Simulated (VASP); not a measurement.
These are PBE GGA + U (Dudarev), VASP's PBE PAW potentials (set 64) (plane waves; VASP) values and carry that method's errors.

A VASP calculation is set up with these files.

**KPOINTS**
```
Automatic mesh
0
Gamma
13 13 13
0 0 0
```

### INCAR
```
! general
SYSTEM    = TiN
PREC      = Accurate
ENCUT     = 520
LREAL     = .FALSE.
LASPH     = .TRUE.

! electronic loop
EDIFF     = 1E-6
NELM      = 100
ALGO      = Normal
LMAXMIX   = 4

! smearing
ISMEAR    = 1
SIGMA     = 0.1

! functional
GGA       = PE

! DFT+U
LDAU      = .TRUE.
LDAUTYPE  = 2
LDAUL     = 2 -1
LDAUU     = 4.0 0
LDAUJ     = 0 0
LDAUPRINT = 1

! ions
ISIF      = 2

! output
LWAVE     = .FALSE.
LCHARG    = .FALSE.
LORBIT    = 10
```

POSCAR:
```
TiN
1
    0.0000000000     2.1624000000     2.1624000000
    2.1624000000     0.0000000000     2.1624000000
    2.1624000000     2.1624000000     0.0000000000
Ti N
1 1
Direct
  0.0000000000   0.0000000000   0.0000000000
  0.5000000000   0.5000000000   0.5000000000
```

POTCAR, in this order: Ti_sv N (PBE.64 set). Program: vasp_std.

The resulting files:

**OUTCAR**
```
 ion  position               nearest neighbor table
   1  0.000  0.000  0.000-   2 2.16   2 2.16   2 2.16   2 2.16   2 2.16   2 2.16
   2  0.500  0.500  0.500-   1 2.16   1 2.16   1 2.16   1 2.16   1 2.16   1 2.16
  LATTYP: Found a face centered cubic cell.
 ALAT       =     4.3248000000
 Subroutine PRICEL returns:
 Original cell was already a primitive cell.
 Subroutine GETGRP returns: Found 48 space group operations
The static configuration has the point symmetry O_h .
The dynamic configuration has the point symmetry O_h .
 Subroutine INISYM returns: Found 48 space group operations
 Subroutine IBZKPT returns following result:
 Found     84 irreducible k-points:

 Following reciprocal coordinates:
            Coordinates               Weight
  0.000000  0.000000  0.000000      1.000000
  0.076923  0.000000  0.000000      8.000000
  0.153846  0.000000  0.000000      8.000000
  0.230769  0.000000  0.000000      8.000000
  0.307692  0.000000  0.000000      8.000000
  0.384615  0.000000  0.000000      8.000000
  0.461538  0.000000  0.000000      8.000000
  0.076923  0.076923  0.000000      6.000000
  0.153846  0.076923  0.000000     24.000000
...
```

**OSZICAR**
```
       N       E                     dE             d eps       ncg     rms          rms(c)
DAV:   1     0.147582239877E+03    0.14758E+03   -0.89339E+03  2016   0.166E+03
DAV:   2    -0.893182191114E+01   -0.15651E+03   -0.15049E+03  2096   0.420E+02
DAV:   3    -0.220056847373E+02   -0.13074E+02   -0.12835E+02  2436   0.120E+02
DAV:   4    -0.225993940576E+02   -0.59371E+00   -0.59165E+00  2852   0.248E+01
DAV:   5    -0.226228214539E+02   -0.23427E-01   -0.23423E-01  2608   0.390E+00    0.172E+01
DAV:   6    -0.167420181162E+02    0.58808E+01   -0.34410E+01  2572   0.726E+01    0.591E+00
DAV:   7    -0.165933750971E+02    0.14864E+00   -0.27873E+00  2436   0.203E+01    0.389E+00
DAV:   8    -0.166606504478E+02   -0.67275E-01   -0.12268E+00  2148   0.150E+01    0.370E+00
DAV:   9    -0.165631220087E+02    0.97528E-01   -0.23763E-01  2136   0.752E+00    0.115E+00
DAV:  10    -0.165576844730E+02    0.54375E-02   -0.10821E-01  2168   0.469E+00    0.582E-01
DAV:  11    -0.165550019034E+02    0.26826E-02   -0.12514E-02  2252   0.159E+00    0.102E-01
DAV:  12    -0.165549350959E+02    0.66808E-04   -0.76342E-04  3036   0.420E-01    0.245E-02
DAV:  13    -0.165549431912E+02   -0.80953E-05   -0.98904E-05  2700   0.140E-01    0.221E-02
DAV:  14    -0.165549386035E+02    0.45877E-05   -0.23726E-05  2440   0.738E-02    0.174E-03
DAV:  15    -0.165549385787E+02    0.24745E-07   -0.55129E-07  1424   0.101E-02
   1 F= -.16554939E+02 E0= -.16554888E+02  d E =-.152082E-03
```

### OUTCAR
```
------------------------ aborting loop because EDIFF is reached ----------------------------------------
  FORCE on cell =-STRESS in cart. coord.  units (eV):
  Direction    XX          YY          ZZ          XY          YZ          ZX
  --------------------------------------------------------------------------------------
  Total       -0.3440758     -0.3440758     -0.3440758      0.0000000      0.0000000      0.0000000
  in kB      -27.2600511    -27.2600511    -27.2600511      0.0000000      0.0000000      0.0000000
  external PRESSURE =     -27.2600511 kB  Pullay stress =       0.0000000 kB
  volume of cell :       20.22
      direct lattice vectors                 reciprocal lattice vectors
     0.000000000  2.162400000  2.162400000    -0.231224565  0.231224565  0.231224565
     2.162400000  0.000000000  2.162400000     0.231224565 -0.231224565  0.231224565
     2.162400000  2.162400000  0.000000000     0.231224565  0.231224565 -0.231224565
 POSITION                                       TOTAL-FORCE (eV/Angst)
 -----------------------------------------------------------------------------------
      0.00000      0.00000      0.00000        -0.000000     -0.000000      0.000000
      2.16240      2.16240      2.16240         0.000000      0.000000     -0.000000
 -----------------------------------------------------------------------------------
    total drift:                                0.000000     -0.000000     -0.000000
  FREE ENERGIE OF THE ION-ELECTRON SYSTEM (eV)
  ---------------------------------------------------
  free  energy   TOTEN  =       -16.5549385787 eV

  energy  without entropy=      -16.5547864966  energy(sigma->0) =      -16.55488788

 total charge

# of ion       s       p       d       tot
------------------------------------------
    1        2.182   6.214   1.777  10.173
    2        1.239   2.504   0.000   3.743
--------------------------------------------------
tot          3.421   8.718   1.777  13.916
```
(Selected blocks of OUTCAR.)

The compound is TiN in the rock salt structure. The cell was not relaxed at this level. The run is one of a series of settings (LDAU = .TRUE., LDAUJ = 0 0, LDAUL = 2 -1, LDAUTYPE = 2, LDAUU = 4.0 0 against the base run), some of them coarse on purpose. The electron count is odd and the run is not spin-polarised, which forces a metal.
